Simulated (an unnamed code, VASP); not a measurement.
**Cross-check of ZrSi26C27 (Zr_Si) between VASP and the unnamed code**

Aim: how closely do two programs agree when they are given the same cell, functional and k mesh? The cell is taken from a series of runs on this material, whose earlier steps may have relaxed, scaled, displaced or heated it; both programs get it as it stands.

Main program and level: unnamed code; plane waves, with VASP 6.6.1 beside it; r2SCAN.

## (1) Starting point

The cell holds 54 atoms: 26 Si, 27 C and 1 Zr. Its edges and angles: a = 9.242 Å, b = 9.242 Å, c = 9.242 Å, α = 60.0°, β = 60.0°, γ = 60.0°. It derives from SiC (SiC (F-43m)). Nearest the centre at fractional (0.333, 0.667, 0.667): Zr54 at 0.06 Å, C44 at 2.04 Å, C43 at 2.11 Å, C41 at 2.12 Å, C35 at 2.13 Å, Si16 at 3.10 Å, Si12 at 3.10 Å, Si26 at 3.10 Å. The cell carries charge +1.

Coordinates:

```
Si C Zr
1.0
     0.00000    6.53489    6.53489
     6.53489    0.00000    6.53489
     6.53489    6.53489    0.00000
Si C Zr
26 27 1
Direct
  0.00077 0.00060 0.99963
  0.00095 0.00079 0.33286
  0.99711 0.00537 0.66610
  0.00103 0.33373 0.99985
  0.00142 0.33407 0.33314
  0.00133 0.33400 0.66602
  0.99681 0.66720 0.00445
  0.00121 0.66704 0.33306
  0.99549 0.66759 0.66649
  0.33417 0.99987 0.99930
  0.33439 0.00436 0.32959
  0.33433 0.00174 0.66610
  0.33455 0.32970 0.00415
  0.33445 0.33384 0.33302
  0.33497 0.32839 0.66643
  0.33437 0.66702 0.00100
  0.33479 0.66736 0.32808
  0.66750 0.00033 0.99987
  0.66783 0.00044 0.33270
  0.66726 0.00005 0.66596
  0.66794 0.33347 0.99958
  0.66816 0.33362 0.33283
  0.67241 0.33010 0.66605
  0.66713 0.66683 0.99936
  0.67170 0.66698 0.32969
  0.66905 0.66694 0.66607
  0.08400 0.08369 0.08307
  0.08423 0.08394 0.41640
  0.08403 0.08401 0.74967
  0.08438 0.41717 0.08299
  0.08451 0.41721 0.41641
  0.08450 0.41734 0.74989
  0.08401 0.75042 0.08320
  0.08435 0.75059 0.41669
  0.05159 0.76194 0.76084
  0.41742 0.08273 0.08268
  0.41758 0.08387 0.41617
  0.41733 0.08180 0.74984
  0.41766 0.41678 0.08317
  0.41785 0.41713 0.41664
  0.42892 0.38535 0.76040
  0.41718 0.75007 0.08185
  0.42790 0.76048 0.38692
  0.42385 0.75660 0.75595
  0.75069 0.08349 0.08292
  0.75084 0.08363 0.41632
  0.74988 0.08290 0.75002
  0.75088 0.41683 0.08306
  0.75128 0.41695 0.41634
  0.75128 0.41679 0.74964
  0.74975 0.75034 0.08273
  0.75117 0.75030 0.41617
  0.74872 0.75029 0.74990
  0.33015 0.66371 0.66487
```

## (2) the unnamed code: single point, r2SCAN

The unnamed code runs on its PAW soft_1 files.

A single point takes one fixed geometry, so differences don't come from the geometry; what else differs is listed under the comparison.

Input file input.yaml:

```yaml
crystal:
  checkpoint: "../qp1_M1.relax.run"
  host: checkpoint
total_charge: 1
basis:
  ecutwfc: 500
  xc_grid: 2
hamiltonian:
  xc: r2scan
  pseudopotentials: { kind: paw, paw: { folder: soft_1 } }
kpoints:
  mp_grid: { grid: [2, 2, 2], shift: [0.5, 0.5, 0.5] }
magnetization:
  spin_polarized: true
  initial_magnetization: 1
  spin_locking: { lock_magnetization: hard }
scf:
  occupations: { method: fixed }
  max_iter: 100
output:
  forces: true
  eigenvalues: true
  charged_corrections:
    epsilon: 7.06
    static_epsilon: 10.43
    defect_position: [0.333333, 0.666667, 0.666667]
  eigenstates: { localisation: true }
  populations: true
  efg: {}
  band_densities: [{ bands: [v1, v1] }, { bands: [c1, c1] }]
  write_density: true
  write_potential: true
  volumetric_format: npy
checkpoint:
  read: "../qp1_M1.relax.run"
  write: "../qp1_M1.point.run"
  compress: false
  write_wavefunctions: false
  write_every: 100000
```

On the command line:

```
$ dft run input.yaml --threads 4 --pin off --max-ram 7536MiB --backend cpu --events-out ev --progress --plain --runs-dir out
```

Numbers of over 12 decimals in the logs are rounded to 6 here.

What it wrote:

```text
Warning: This run holds its total moment fixed (magnetization.spin_locking.lock_magnetization: hard) and mixes its density by anderson or broyden (scf.mixing.algorithm, typed or taken by auto). Slabs with a fixed moment have converged under broyden above another state at the same moment, at the default mixing steps and at smaller ones, and under scf.lower_state_search: standard, light or off a state that such a mixer [...]
crystal.checkpoint: the structure is that of <dir>, a `relax` run, at its step 10: its result, under r2scan at a charge of 1 e; 54 atoms read, 0 with a starting moment; crystal.structure_sha256 for this input is
Zr: output.efg is read without spin–orbit coupling, which moves field gradients at and beside such atoms by some per cent and up to a factor of two; PAW files take it under magnetization.noncollinear and magnetization.spin_orbit
Engine: dft, aarch64-unknown-linux-gnu
Pseudopotentials: kind: paw
Pseudopotential: Si, paw, valence charge 4, recommended cutoff 500 eV (meta_gga), soft_1/Si.paw
Pseudopotential: C, paw, valence charge 4, recommended cutoff 500 eV (meta_gga), soft_1/C.paw
Pseudopotential: Zr, paw, valence charge 12, recommended cutoff 500 eV (meta_gga), soft_1/Zr.paw
Functional definition: r2SCAN
  parameter k0 = 0.174
  parameter k1 = 0.065
  parameter a1 = 4.9479
  exchange = r2scan_x(k0 = k0, k1 = k1, a1 = a1)
  correlation = r2scan_c
Crystal: 54 atoms, lattice volume = 558.142 Å³
Basis set: ecut = 500 eV, 14163 PW (Γ), exchange–correlation on 144×144×144 points (8 copies of the dense FFT grid, shifted against one another)
Bands: 166, of which v1, the nominal top of the filled ones, is band 112 counted from 1 (111 counted from 0)
Symmetry: 1 space group operations
Space group: P1 (ITA 1), of the structure as read, at distance tolerance 8.2e-5 Å
Magnetic group: BNS 1.1 (UNI 1), of the structure as read, at distance tolerance 8.2e-5 Å
k-points: 4 of 8 (time reversal used)
Non-local potential: Si, projectors of the file, l = 0: 2, l = 1: 2, l = 2: 1
Non-local potential: C, projectors of the file, l = 0: 2, l = 1: 2, l = 2: 1
Non-local potential: Zr, projectors of the file, l = 0: 3, l = 1: 2, l = 2: 2, l = 3: 1
PAW form: soft (Blöchl's): semilocal exchange-correlation on the pseudo side does not see the compensation charge
PAW frozen core: Si, regenerated for the run's functional (the file was generated under x = pbe(κ = 0.804, μ = 0.219515), c = pbe(β = 0.066725))
PAW frozen core: C, regenerated for the run's functional (the file was generated under x = pbe(κ = 0.804, μ = 0.219515), c = pbe(β = 0.066725))
PAW frozen core: Zr, regenerated for the run's functional (the file was generated under x = pbe(κ = 0.804, μ = 0.219515), c = pbe(β = 0.066725))
PAW one-centre angular grid: Si, 302 points (default); XC on 160 Gauss nodes
PAW one-centre angular grid: C, 302 points (default); XC on 219 of its mesh's 2255 points in the sphere
PAW one-centre angular grid: Zr, 590 points (default); XC on 160 Gauss nodes
Initial density: read from a saved state, or passed on in memory by an earlier SCF of this step, an earlier step, the calling program or the single point that the run made first
Stability of the state it starts from, as read at its close in the collinear treatment: not read, because the mixer in use, unlike msr1, does not test its closes by its own steps (another_mixer); its run was given moments
Starting moments: Σ|m| = 1 μB on 54 of 54 sites; this step starts from the density that it was given
Initial wavefunctions: those read from a saved state, or passed on in memory by an earlier step or the calling program
Functional: x = r2scan, c = r2scan; τ floored in thin density (d = 2e-4 eV/Å³)
SCF iter   1: F=—  HF=-27629.195295 eV  |F-HF|=—  |Δ(HF+E_count)|=         —  Δρ=8.82e-7 (↑8.80e-7 ↓8.82e-7)  dr2=9.52e-9  dr2_τ=8.73e-11  dr2_m=2.58e-11  M=1.000 μB ∫|m|=1.138 μB  β_m=1.20  ethr=1.35e-11  ⟨swp⟩=3.4  Hψ=3123  notcnv=0
preconditioner: auto → Resta (q_TF=auto, 2.341 Å⁻¹)  ε∞=4.4  [insulator: Δε(μ)=0.039 eV  Ē_g=12.450 eV  n_scr=112 (ndim 8)  ℏωp=23.0 eV  f_vac=0.000  ε∞_Penn≈4.4]
spin=Collinear: Resta preconditioning applied to the charge; magnetization (m = ρ↑ − ρ↓) channel mixes plain (no charge-response kernel on spin).
[...]
F Makov-Payne    = n/a  (the rows are of the electrons' constant alone; dft place-levels tells what screens the charge)
  no potential alignment in this run, which stands beside a crystal: run the host's input off dft write-host-input, and read the two finished runs by dft place-levels (neither reads a slab, a wire or a sheet, whose cell leaves a vacuum)
--- Band table (eV; the first three rows and the last of 8) ---
  k-point 0 ↑: bands = [... 108 lower, 9.1626, 9.1703, 9.5212, 9.5229, 12.4947, 12.5515, 12.5619, 12.9368, ... 50 higher]
  k-point 1 ↑: bands = [... 108 lower, 9.1661, 9.2528, 9.3613, 9.4957, 11.8528, 12.8243, 12.9367, 13.1384, ... 50 higher]
  k-point 2 ↑: bands = [... 108 lower, 9.1649, 9.2534, 9.3592, 9.4950, 11.8485, 12.8186, 12.9354, 13.1382, ... 50 higher]
  k-point 3 ↓: bands = [... 108 lower, 9.2933, 9.3337, 9.5393, 9.6831, 11.8696, 12.8456, 12.9709, 13.1679, ... 50 higher]
--- Löwdin populations: 54 sites ---
  site symbol       q [e]    m [muB]
     0     Si      2.9366    -0.0029
     1      C      4.9521     0.0266
     2     Si      2.9379    -0.0034
     3      C      4.9601     0.0149
     4     Si      2.9348    -0.0050
     5      C      4.9609     0.0130
     6     Si      2.9383    -0.0036
     7      C      4.9592     0.0164
     8     Si      2.9365    -0.0024
     9      C      4.9586     0.0138
    10     Si      2.9375    -0.0027
    11      C      4.9558     0.0213
    12     Si      2.9360    -0.0054
    13      C      4.9599     0.0152
    14     Si      2.9377    -0.0028
    15      C      4.9567     0.0195
    16     Si      2.9397    -0.0052
    17      C      4.9241     0.1337
    18     Si      2.9235    -0.0054
    19      C      4.9381     0.0629
    20     Si      2.9350    -0.0041
    21      C      4.9608     0.0132
    22     Si      2.9336    -0.0006
    23      C      4.9470     0.0381
[...]
46     Si      2.9343    -0.0045
    47      C      4.9614     0.0120
    48     Si      2.9235    -0.0056
    49      C      4.9374     0.0653
    50     Si      2.9345    -0.0039
    51      C      4.9612     0.0122
    52     Si      2.9334    -0.0005
    53      C      4.9463     0.0401
  spilling = 0.009607 (of n_electrons = 223.000000)
--- Band densities, each state counted as filled ---
  window                                       electrons  max residual (eV)  cut levels
  bands: [v1, v1]                    1.000000 + 1.000000             2.5e-5           0
  bands: [c1, c1]                    1.000000 + 1.000000             5.5e-5           0
```

It took 57 s on 4 threads of Arm Neoverse V1, shared host; peak memory 2.8 GiB.

## (3) VASP: single point, r2SCAN

The same cell, functional and mesh now go to VASP, with its own data sets.

Lines of VASP's logs that name or quote its potential files are left out.

Input file INCAR:

```
SYSTEM = ZrSi26C27
PREC = Accurate
ENCUT = 580
EDIFF = 1E-06
NELM = 200
ISMEAR = 0
SIGMA = 0.01
LREAL = Auto
ALGO = Normal
METAGGA = R2SCAN
LASPH = .TRUE.
NELECT = 223
NBANDS = 152
ISPIN = 2
MAGMOM = 0 0 0 0 -0 -0 0 -0 0 0 0 0 0 -0 0 0 0 -0 0 -0 0 0 0 0 0 0 0.02 0.01 0.01 0.01 0.01 0.01 0.01 0.01 0.08 0.04 0.01 0.02 0.01 0.01 0.08 0.02 0.06 0.01 0.01 0.01 0.05 0.02 0.01 0.01 0.04 0.01 0.03 0.05
LMAXMIX = 4
LORBIT = 11
LWAVE = .FALSE.
LCHARG = .FALSE.
ISIF = 2
ISYM = 0
NUPDOWN = 1
GGA_COMPAT = .FALSE.
LMIXTAU = .TRUE.
KPAR = 4
```

Input file POSCAR:

```
ZrSi26C27
1.0
    0.0000000000      6.5348887282      6.5348887282
    6.5348887282      0.0000000000      6.5348887282
    6.5348887282      6.5348887282      0.0000000000
Si C Zr
26 27 1
Direct
    0.0007748329      0.0005960745      0.9996277347
    0.0009506317      0.0007942876      0.3328584255
    0.9971065613      0.0053721854      0.6661033051
    0.0010292708      0.3337279668      0.9998530191
    0.0014178799      0.3340734670      0.3331402849
    0.0013308253      0.3340040788      0.6660245251
    0.9968067558      0.6671996359      0.0044501548
    0.0012090588      0.6670422943      0.3330632510
    0.9954918626      0.6675908462      0.6664921924
    0.3341735226      0.9998659697      0.9992988651
    0.3343893312      0.0043581450      0.3295922307
    0.3343279203      0.0017446899      0.6661028793
    0.3345459571      0.3297043018      0.0041505138
    0.3344473434      0.3338407510      0.3330220603
    0.3349681160      0.3283887699      0.6664322031
    0.3343726828      0.6670203079      0.0009990294
    0.3347922353      0.6673564974      0.3280835048
    0.6674959344      0.0003305495      0.9998681516
    0.6678314166      0.0004441021      0.3326957941
    0.6672595992      0.0000474835      0.6659607587
    0.6679373892      0.3334728613      0.9995835413
    0.6681628297      0.3336161006      0.3328268765
    0.6724145686      0.3300981204      0.6660475610
    0.6671320501      0.6668333239      0.9993566563
    0.6716991793      0.6669821859      0.3296933524
    0.6690515113      0.6669415117      0.6660716751
    0.0839959602      0.0836880495      0.0830739958
    0.0842258547      0.0839371067      0.4163978323
    0.0840275503      0.0840093096      0.7496687902
    0.0843798402      0.4171724918      0.0829903992
    0.0845100480      0.4172114224      0.4164148441
    0.0845040238      0.4173365775      0.7498904522
    0.0840081312      0.7504170862      0.0832008380
    0.0843533221      0.7505938823      0.4166922201
    0.0515889160      0.7619380159      0.7608350586
    0.4174197693      0.0827258580      0.0826801299
    0.4175801912      0.0838702912      0.4161672514
    0.4173302984      0.0818039947      0.7498365774
    0.4176606362      0.4167773503      0.0831714113
    0.4178500424      0.4171300844      0.4166359384
    0.4289242241      0.3853471663      0.7603995448
    0.4171764360      0.7500689711      0.0818484447
    0.4279010791      0.7604824207      0.3869189982
    0.4238543803      0.7565977147      0.7559507887
    0.7506883352      0.0834911613      0.0829229963
    0.7508383093      0.0836256547      0.4163237292
    0.7498760136      0.0828954021      0.7500214376
    0.7508824295      0.4168313731      0.0830570887
    0.7512842843      0.4169521799      0.4163355518
    0.7512818577      0.4167947973      0.7496364541
    0.7497481227      0.7503370909      0.0827325588
    0.7511725898      0.7503026547      0.4161677185
    0.7487220526      0.7502876775      0.7499044716
    0.3301499818      0.6637144051      0.6648714668
```

Input file KPOINTS:

```
Points of the shifted mesh
8
Reciprocal
 0.2500000000  0.2500000000  0.2500000000 1
 0.2500000000  0.2500000000  0.7500000000 1
 0.2500000000  0.7500000000  0.2500000000 1
 0.2500000000  0.7500000000  0.7500000000 1
 0.7500000000  0.2500000000  0.2500000000 1
 0.7500000000  0.2500000000  0.7500000000 1
 0.7500000000  0.7500000000  0.2500000000 1
 0.7500000000  0.7500000000  0.7500000000 1
```

PAW data sets: Si, C and Zr_sv (PBE family, release 64).

On the command line:

```
$ mpirun -np 8 vasp_std
```

What it wrote:

```text
[banner, memory and clock lines left out]
running    8 mpi-ranks, on    1 nodes
[...]
|                                                                             |
|           W    W    AA    RRRRR   N    N  II  N    N   GGGG   !!!           |
|           W    W   A  A   R    R  NN   N  II  NN   N  G    G  !!!           |
|           W    W  A    A  R    R  N N  N  II  N N  N  G       !!!           |
|           W WW W  AAAAAA  RRRRR   N  N N  II  N  N N  G  GGG   !            |
|           WW  WW  A    A  R   R   N   NN  II  N   NN  G    G                |
|           W    W  A    A  R    R  N    N  II  N    N   GGGG   !!!           |
|                                                                             |
|     For optimal performance we recommend to set                             |
|       NCORE = 2 up to number-of-cores-per-socket                            |
|     NCORE specifies how many cores store one orbital (NPAR=cpu/NCORE).      |
|     This setting can greatly improve the performance of VASP for DFT.       |
[...]
DAV:   5    -0.629226406593E+03   -0.11314E+00   -0.11312E+00  6248   0.161E+00BRMIX: very serious problems
 the old and the new charge density differ
 old charge density:   224.00000 new  223.00000
BRMIX: very serious problems
 the old and the new charge density differ
 old charge density:   224.00000 new  223.00000
BRMIX: very serious problems
 the old and the new charge density differ
 old charge density:   224.00000 new  223.00000
BRMIX: very serious problems
 the old and the new charge density differ
 old charge density:   224.00000 new  223.00000
    0.548E+01
DAV:   6    -0.561988578463E+03    0.67238E+02   -0.15540E+02  5728   0.248E+01    0.284E+01
DAV:   7    -0.533529489552E+03    0.28459E+02   -0.11036E+01  5536   0.859E+00    0.113E+01
DAV:   8    -0.539410960812E+03   -0.58815E+01   -0.14112E+01  5472   0.916E+00    0.677E+00
DAV:   9    -0.539386027560E+03    0.24933E-01   -0.25540E+00  5688   0.497E+00    0.321E+00
[...]
DAV:  17    -0.541565326560E+03   -0.24165E-03   -0.13365E-04  5216   0.382E-02    0.931E-03
DAV:  18    -0.541565324478E+03    0.20823E-05   -0.58715E-06  5936   0.773E-03    0.491E-03
DAV:  19    -0.541565324652E+03   -0.17469E-06   -0.21599E-06  3504   0.480E-03
   1 F= -.54156532E+03 E0= -.54156531E+03  d E =-.279723E-04  mag=     1.0000
```

Parts of OUTCAR (step 3):

```text
  FREE ENERGIE OF THE ION-ELECTRON SYSTEM (eV)
  ---------------------------------------------------
  free  energy   TOTEN  =      -541.5653246523 eV

  energy  without entropy=     -541.5652966801  energy(sigma->0) =     -541.56531067

 magnetization (x)
# of ion       s       p       d       tot
------------------------------------------
    1       -0.001  -0.000   0.000  -0.001
    2       -0.001  -0.000   0.000  -0.001
    3       -0.001   0.002   0.000   0.001
    4       -0.001  -0.000   0.000  -0.001
    5       -0.001  -0.000   0.000  -0.001
    6       -0.000  -0.000   0.000  -0.001
    7       -0.001   0.002   0.000   0.000
    8       -0.000  -0.001   0.000  -0.001
    9       -0.001   0.000   0.000  -0.001
   10       -0.001  -0.001   0.000  -0.002
   11       -0.001   0.001   0.000   0.001
   12       -0.000   0.001   0.000   0.000
   13       -0.001   0.001   0.000   0.000
[...]
--------------------------------------------------
tot          0.013   0.543   0.100   0.655
```

The run ends at a pressure of 0.83 GPa, with forces up to 0.026 eV/Å.

## (4) Differences

Known differences besides the potentials themselves: VASP starts from the moments at which the unnamed code ended; VASP keeps PBE cores, the unnamed code makes them for the functional; fixed occupations in the unnamed code, narrow Gaussian smearing in VASP; the cutoff is 500 eV in the unnamed code and 580 eV in VASP (PREC = Accurate, projectors in real space); site moments are counted in spheres of each program's own size. Total energies have different zeros and are not compared.

Compared:

| quantity | unnamed code | VASP | difference |
| --- | --- | --- | --- |
| total moment, fixed by the input (μB) | 1.00 | 1.00 | 0.00 |
| moment on Zr54 (μB) | 0.05 | 0.11 | -0.06 |
| moment on C35 (μB) | 0.09 | 0.08 | +0.01 |
| moment on C41 (μB) | 0.08 | 0.07 | +0.01 |
| moment on C43 (μB) | 0.06 | 0.06 | 0.00 |

The largest component of a force difference here is 17 meV/Å. The cell carries a charge of +1 e against a uniform background, so its pressure also hangs on how the neutralising background is counted, and in a defect's cell a gap may be the spacing between its levels.

## (5) Outcome

| Quantity | Value |
| --- | --- |
| difference in moment on Zr54 (single point, r2SCAN) | -0.056 μB |

In words: The difference in moment on Zr54 is -0.056 μB (single point, r2SCAN). Such differences can come from data sets, numerical settings and the points named under the comparisons, not from the functional's error against experiment.

[Lines on the potential files, build, host, timing and source positions are cut from VASP's logs without a mark.]

[Logs are printed without paths, hosts, clocks, repeated set-up lines and the standing remarks that a program may print on its own settings, such as how far it seeks lower states.]

[Hosts, paths, dates, database ids (printed as entryN), source tags and the programs' standing remarks are cut or masked in the printed files.]

[VASP runs that did not converge can be left out without a line of their own.]
